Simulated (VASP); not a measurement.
Here is the system:

```
HfSe2
1.0
    1.85298    -3.20945     0.00000
    1.85298     3.20945     0.00000
    0.00000     0.00000     6.16907
Hf Se
1 2
Direct
  0.00000   0.00000   0.00000
  0.33333   0.66667   0.25490
  0.66667   0.33333   0.74510
```

These are PBEsol GGA, VASP's PBE PAW potentials (set 64) (plane waves; VASP 6.6.1) values and carry that method's errors. Numerical set-up: 400 eV cut-off, Gaussian smearing of 0.050 eV, potentials Hf_pv Se.

Without a dispersion term in the relaxation, distances and binding between the weakly bound layers, chains or molecules are unreliable, and so is what depends on them. Unless said otherwise, spin-orbit coupling is left out, though it shifts the bands of the heavy elements here.

Task: Predict the band gap (along the path) with the smallest direct gap where there is one.

Result: 
```
Property                               Result
------------------------------------  -------
band gap (along the path)             0.24 eV
smallest direct gap (along the path)  1.36 eV
```

The absolute energy has meaning only against runs of the same code, potentials and settings.

The compound is HfSe2 in the 1T layered structure. It was relaxed first.
